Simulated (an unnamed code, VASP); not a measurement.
# Ti2CS2 (Ti2CS2 MXene monolayer) in two plane-wave programs, part 2 of 2

Aim: how closely do two programs agree when they are given the same cell, functional and k mesh? The structure shown is the end of the unnamed-code relaxation below.

VASP 6.6.1 and the unnamed code.

So far: The starting structure; the unnamed code: relaxation, PBE with D3(BJ).

## (3) VASP: single point, PBE with D3(BJ)

Level of this step: PBE with D3(BJ), zero-moment start; plane waves and PAW (S, Ti_sv, C) (VASP).

The same cell, functional, mesh and smearing now go to VASP, with its own data sets.

Lines of VASP's logs that name or quote its potential files are left out.

INCAR

```
SYSTEM = Ti2CS2
PREC = Accurate
ENCUT = 520
EDIFF = 1E-06
NELM = 200
ISMEAR = -1
SIGMA = 0.05
LREAL = .FALSE.
ALGO = Normal
GGA = PE
IVDW = 12
NBANDS = 28
ISPIN = 2
MAGMOM = 0 0 -0 -0 0
LASPH = .TRUE.
LMAXMIX = 4
LORBIT = 11
LWAVE = .FALSE.
LCHARG = .FALSE.
ISIF = 2
LDIPOL = .TRUE.
IDIPOL = 3
DIPOL = 0.5 0.5 0.5
LVHAR = .TRUE.
GGA_COMPAT = .FALSE.
NELMDL = -8
KPAR = 2
```

POSCAR

```
Ti2CS2
1.0
    3.1613636020      0.0000000000      0.0000000000
   -1.5806818010      2.7378211899      0.0000000000
    0.0000000000      0.0000000000     42.8084920186
S Ti C
2 2 1
Direct
    0.3333333333      0.6666666667      0.4355874376
    0.6666666667      0.3333333333      0.5644125624
    0.6666666667      0.3333333333      0.4717738365
    0.3333333333      0.6666666667      0.5282261635
    0.0000000000      0.0000000000      0.5000000000
```

KPOINTS

```
Automatic mesh
0
Gamma
12 12 1
0 0 0
```

The projector-augmented-wave data sets are S, Ti_sv and C (PBE family, release 64).

The run is started by

```sh
$ mpirun -np 2 vasp_std
```

Numbers of over 12 decimals in the logs are rounded to 6 here.

Log:

```text
[banner, memory and clock lines left out]
running    2 mpi-ranks, on    1 nodes
 distrk:  each k-point on    1 cores,    2 groups
 distr:  one band on    1 cores,    1 groups

 POSCAR found type information on POSCAR S TiC
 POSCAR found :  3 types and       5 ions
 LDA part: xc-table for (Slater+PW92), standard interpolation
 POSCAR, INCAR and KPOINTS ok, starting setup
 FFT: planning ... GRIDC
 FFT: planning ... GRID_SOFT
 FFT: planning ... GRID
 WAVECAR not read
 entering main loop
       N       E                     dE             d eps       ncg     rms          rms(c)
DAV:   1     0.375120271714E+03    0.37512E+03   -0.18762E+04  2672   0.115E+03
DAV:   2     0.107498513118E+02   -0.36437E+03   -0.35587E+03  2752   0.322E+02
DAV:   3    -0.416132000439E+02   -0.52363E+02   -0.51565E+02  3376   0.115E+02
DAV:   4    -0.467686632767E+02   -0.51555E+01   -0.51384E+01  3296   0.316E+01
DAV:   5    -0.472048913618E+02   -0.43623E+00   -0.43615E+00  3024   0.714E+00
DAV:   6    -0.472135571530E+02   -0.86658E-02   -0.86656E-02  3200   0.141E+00
DAV:   7    -0.472139024627E+02   -0.34531E-03   -0.34531E-03  3136   0.215E-01
DAV:   8    -0.472139076705E+02   -0.52077E-05   -0.52078E-05  3284   0.329E-02    0.243E+01
DAV:   9    -0.401142466888E+02    0.70997E+01   -0.64745E+01  2848   0.594E+01    0.125E+01
DAV:  10    -0.391413779927E+02    0.97287E+00   -0.25563E+01  2904   0.369E+01    0.828E+00
DAV:  11    -0.383708648455E+02    0.77051E+00   -0.32093E+00  2816   0.154E+01    0.336E+00
DAV:  12    -0.384314888803E+02   -0.60624E-01   -0.65956E-01  2828   0.537E+00    0.234E+00
DAV:  13    -0.383595243838E+02    0.71964E-01   -0.25396E-01  2676   0.401E+00    0.851E-01
DAV:  14    -0.383581836286E+02    0.13408E-02   -0.25214E-02  2908   0.118E+00    0.358E-01
[...]
DAV:  23    -0.383576483451E+02   -0.23919E-04   -0.72462E-07  1760   0.535E-03    0.457E-03
DAV:  24    -0.383577453471E+02   -0.97002E-04   -0.31373E-06  2092   0.856E-03    0.278E-03
DAV:  25    -0.383577628184E+02   -0.17471E-04   -0.82539E-07  1828   0.410E-03    0.166E-03
DAV:  26    -0.383577769427E+02   -0.14124E-04   -0.16416E-07  1388   0.222E-03    0.165E-03
DAV:  27    -0.383577884946E+02   -0.11552E-04   -0.39615E-07  1640   0.244E-03    0.635E-04
DAV:  28    -0.383577902736E+02   -0.17789E-05   -0.35735E-08  1240   0.982E-04    0.658E-04
DAV:  29    -0.383577940573E+02   -0.37838E-05   -0.11568E-07  1476   0.102E-03    0.297E-04
DAV:  30    -0.383577948035E+02   -0.74619E-06   -0.16531E-08  1136   0.511E-04
   1 F= -.40101654E+02 E0= -.40098633E+02  d E =-.604205E-02  mag=    -0.0000
```

From OUTCAR (step 3):

```text
ion  position               nearest neighbor table
   1  0.333  0.667  0.436-   3 2.39   3 2.39   3 2.39
   2  0.667  0.333  0.564-   4 2.39   4 2.39   4 2.39
   3  0.667  0.333  0.472-   5 2.19   5 2.19   5 2.19   1 2.39   1 2.39   1 2.39
   4  0.333  0.667  0.528-   5 2.19   5 2.19   5 2.19   2 2.39   2 2.39   2 2.39
   5  0.000  0.000  0.500-   3 2.19   4 2.19   4 2.19   3 2.19   3 2.19   4 2.19

  LATTYP: Found a hexagonal cell.
 ALAT       =     3.1613636020
 C/A-ratio  =    13.5411478741

 Subroutine GETGRP returns: Found 12 space group operations
 (whereof 12 operations were pure point group operations)

The static configuration has the point symmetry D_3d.

 Found     19 irreducible k-points:

   k-points           NKPTS =     19   k-points in BZ     NKDIM =     19   number of bands    NBANDS=     28

   dimension x,y,z NGX =    24 NGY =   24 NGZ =  320
   dimension x,y,z NGXF=    48 NGYF=   48 NGZF=  640

   ENCUT  =  520.0 eV  38.22 Ry    6.18 a.u.   5.88  5.88 79.60*2*pi/ulx,y,z

   NELECT =      40.0000    total number of electrons

 k-points in reciprocal lattice and weights: Automatic mesh
   0.00000000  0.00000000  0.00000000       0.007
   0.08333333  0.00000000  0.00000000       0.042
   0.16666667  0.00000000  0.00000000       0.042
   0.25000000  0.00000000  0.00000000       0.042
   0.33333333  0.00000000  0.00000000       0.042
   0.41666667 -0.00000000  0.00000000       0.042
   0.50000000  0.00000000  0.00000000       0.021
   0.08333333  0.08333333  0.00000000       0.042
   0.16666667  0.08333333  0.00000000       0.083
[...]
0.33333333  0.25000000  0.00000000       0.083
   0.33333333  0.33333333  0.00000000       0.014

 dipolmoment           0.000000      0.000000     -0.000000 electrons x Angstroem

 average (electrostatic) potential at core
       1 -94.3776       2 -94.3776       3 -84.2925       4 -84.2925       5 -57.4116

 E-fermi :  -3.5272

 spin component 1
 k-point     1 :       0.0000    0.0000    0.0000
  band No.  band energies     occupation
    ...
     14      -6.0255      1.00000
     15      -6.0255      1.00000
     16      -4.3424      1.00000
     17      -4.2304      1.00000
     18      -4.2304      1.00000
     19      -2.6429      0.00000
     20      -2.6429      0.00000
     21      -2.4890      0.00000
     22      -2.2909      0.00000
     23      -2.2909      0.00000
    ...

 k-point     2 :       0.0833    0.0000    0.0000
  band No.  band energies     occupation
    ...
     14      -5.9853      1.00000
     15      -5.7714      1.00000
     16      -4.9381      1.00000
     17      -4.2478      1.00000
     18      -3.9977      0.99992
     19      -3.3955      0.06706
     20      -3.1145      0.00026
     21      -2.6186      0.00000
     22      -1.9788      0.00000
     23      -1.9253      0.00000
    ...

 k-point     3 :       0.1667    0.0000    0.0000
  band No.  band energies     occupation
    ...
     16      -5.5012      1.00000
     17      -4.6829      1.00000
     18      -4.3483      1.00000
     19      -4.0550      0.99997
     20      -3.5941      0.79225
     21      -2.9418      0.00001
     22      -1.8479      0.00000
     23      -1.7190      0.00000
     24      -1.1848      0.00000
     25      -0.7820      0.00000
    ...

 k-point     4 :       0.2500    0.0000    0.0000
  band No.  band energies     occupation
    ...
     16      -5.8482      1.00000
     17      -5.4255      1.00000
     18      -4.5371      1.00000
     19      -4.3965      1.00000
     20      -3.8512      0.99847
     21      -3.3796      0.04968
     22      -1.6624      0.00000
     23      -1.5360      0.00000
     24      -0.9936      0.00000
     25      -0.4999      0.00000
    ...

 k-point     5 :       0.3333    0.0000    0.0000
  band No.  band energies     occupation
    ...
     17      -5.6932      1.00000
     18      -4.6817      1.00000
     19      -4.6808      1.00000
     20      -3.9366      0.99972
     21      -3.7452      0.98739
     22      -1.4410      0.00000
     23      -1.3454      0.00000
     24      -0.7316      0.00000
     25      -0.4912      0.00000
     26      -0.3643      0.00000
    ...

 k-point     6 :       0.4167   -0.0000    0.0000
  band No.  band energies     occupation
    ...
     17      -5.9834      1.00000
     18      -4.8654      1.00000
     19      -4.7659      1.00000
     20      -3.9504      0.99979
     21      -3.9152      0.99957
     22      -1.4317      0.00000
     23      -1.0294      0.00000
     24      -0.5950      0.00000
     25      -0.4171      0.00000
     26      -0.2453      0.00000
    ...

 Edisp (eV)   -1.74386

  Total      -0.00012    -0.00012     0.00722     0.00000     0.00000     0.00000
  in kB      -0.00051    -0.00051     0.03121     0.00000     0.00000     0.00000
  external pressure =        0.01 kB  Pullay stress =        0.00 kB

  energy-cutoff  :      520.00
  volume of cell :      370.52
      direct lattice vectors                 reciprocal lattice vectors
     3.161363602  0.000000000  0.000000000     0.316319198  0.182626974  0.000000000
    -1.580681801  2.737821190  0.000000000     0.000000000  0.365253949  0.000000000
     0.000000000  0.000000000 42.808492019     0.000000000  0.000000000  0.023359851

 POSITION                                       TOTAL-FORCE (eV/Angst)
 -----------------------------------------------------------------------------------
     -0.00000      1.82521     18.64684        -0.000000      0.000000     -0.003232
      1.58068      0.91261     24.16165        -0.000000     -0.000000      0.003232
      1.58068      0.91261     20.19593         0.000000      0.000000     -0.008605
     -0.00000      1.82521     22.61257        -0.000000     -0.000000      0.008605
      0.00000      0.00000     21.40425         0.000000     -0.000000      0.000000
 -----------------------------------------------------------------------------------
    total drift:                               -0.000000      0.000000      0.000000

  FREE ENERGIE OF THE ION-ELECTRON SYSTEM (eV)
  ---------------------------------------------------
  free  energy   TOTEN  =       -40.1016543125 eV

  energy  without entropy=      -40.0956122590  energy(sigma->0) =      -40.09863329

 vacuum level on the upper side and lower side of the slab         2.562         2.562

 total charge
# of ion       s       p       d       tot
------------------------------------------
    1        1.367   2.356   0.000   3.723
    2        1.367   2.356   0.000   3.723
    3        2.196   6.226   1.912  10.334
    4        2.196   6.226   1.912  10.334
    5        0.892   1.490   0.000   2.381
--------------------------------------------------
tot          8.018  18.655   3.823  30.496

 magnetization (x)
# of ion       s       p       d       tot
------------------------------------------
    1       -0.000  -0.000   0.000  -0.000
    2       -0.000  -0.000   0.000  -0.000
    3       -0.000   0.000   0.000   0.000
    4       -0.000   0.000   0.000   0.000
    5       -0.000   0.000   0.000  -0.000
--------------------------------------------------
tot         -0.000  -0.000   0.000  -0.000

[... 1 further part left out ...]
```

This run allows spin, but its moments start at zero, where symmetry between the spins tends to hold them, although Ti can carry a moment.

## (4) Comparison

Known differences besides the potentials themselves: the unnamed code cuts the interaction across the vacuum, VASP repeats the sheet with a dipole correction (LDIPOL); the cutoff is 420 eV in the unnamed code and 520 eV in VASP. Total energies have different zeros and are not compared.

The largest component of a force difference here is 10 meV/Å. Where the cell holds vacuum, a pressure given here is an average over it and none of the material.

## (5) Outcome

```yaml
r_m_s_force_difference_single_point_pbe_with_d3_bj: 3.8 meV/Å
```

The r.m.s. force difference is 3.8 meV/Å (single point, PBE with D3(BJ)), within the 12 meV/Å picked in this series as the mark of a large difference. How closely two codes agree says nothing of how well the functional describes the real material.

[Lines on the potential files, build, host, timing and source positions are cut from VASP's logs without a mark.]

[Logs are printed without paths, hosts, clocks, repeated set-up lines and the standing remarks that a program may print on its own settings, such as how far it seeks lower states.]

[Hosts, paths, dates, database ids (printed as entryN), source tags and the programs' standing remarks are cut or masked in the printed files.]

[VASP runs that did not converge can be left out without a line of their own.]
